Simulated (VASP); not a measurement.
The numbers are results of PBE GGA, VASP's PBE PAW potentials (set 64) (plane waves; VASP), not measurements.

A VASP calculation is set up with these files.

### INCAR
```
LMAXMIX = 6   ! l cut-off of mixed one-centre charges
LCHARG = F
ENCUT = 520
ISIF = 3
SIGMA = 0.1   ! width (eV)
GGA = PE
EDIFF = 1E-6
SYSTEM = HfC
NSW = 40
ISMEAR = 1
LASPH = T
LREAL = F   ! projection in real space or not
IBRION = 2   ! conjugate gradients
LWAVE = F
ALGO = Normal   ! blocked Davidson
NELM = 100   ! most electronic steps
EDIFFG = -0.01   ! ionic stop
PREC = Accurate
```

File KPOINTS:
```
Regular mesh
0
G
10 10 10
```

POSCAR:
```
HfC
1
    0.0000000000     2.3200000000     2.3200000000
    2.3200000000     0.0000000000     2.3200000000
    2.3200000000     2.3200000000     0.0000000000
Hf C
1 1
Direct
 -0.0150862069   0.0150862069   0.0366379310
  0.5000000000   0.5000000000   0.5000000000
```

POTCAR, in this order: Hf_pv C (PBE.64 set). Program: vasp_std.

Unless said otherwise, spin-orbit coupling is left out, though it shifts the bands of the heavy elements here.

Estimate the energy per atom (σ→0), volume per atom, band gap (on the k-mesh).

```
Property                                                    Result
------------------------  ----------------------------------------
energy per atom (σ→0)                              -10.521 eV/atom
band gap (on the k-mesh)  none (metal, semimetal or under 0.01 eV)
volume per atom                                      12.55 Å³/atom
```

OSZICAR:
```
...
DAV:   3    -0.210428368434E+02    0.45686E-06   -0.83949E-07  3717   0.821E-03
   8 F= -.21042837E+02 E0= -.21042952E+02  d E =-.150691E-02
       N       E                     dE             d eps       ncg     rms          rms(c)
DAV:   1    -0.210428659124E+02   -0.28612E-04   -0.63553E-03  6237   0.780E-01    0.871E-02
DAV:   2    -0.210428739757E+02   -0.80633E-05   -0.18062E-04  7768   0.134E-01    0.359E-02
DAV:   3    -0.210428704007E+02    0.35750E-05   -0.59982E-06  7697   0.239E-02    0.124E-02
DAV:   4    -0.210428701040E+02    0.29673E-06   -0.10023E-06  4374   0.941E-03
   9 F= -.21042870E+02 E0= -.21042986E+02  d E =-.332606E-04
```

The compound is HfC in the rock salt structure. In the starting cell atoms are displaced from their ideal sites. This run relaxes it. The displaced start keeps only a mirror plane of the rock salt symmetry, so the relaxation was held to that plane alone.
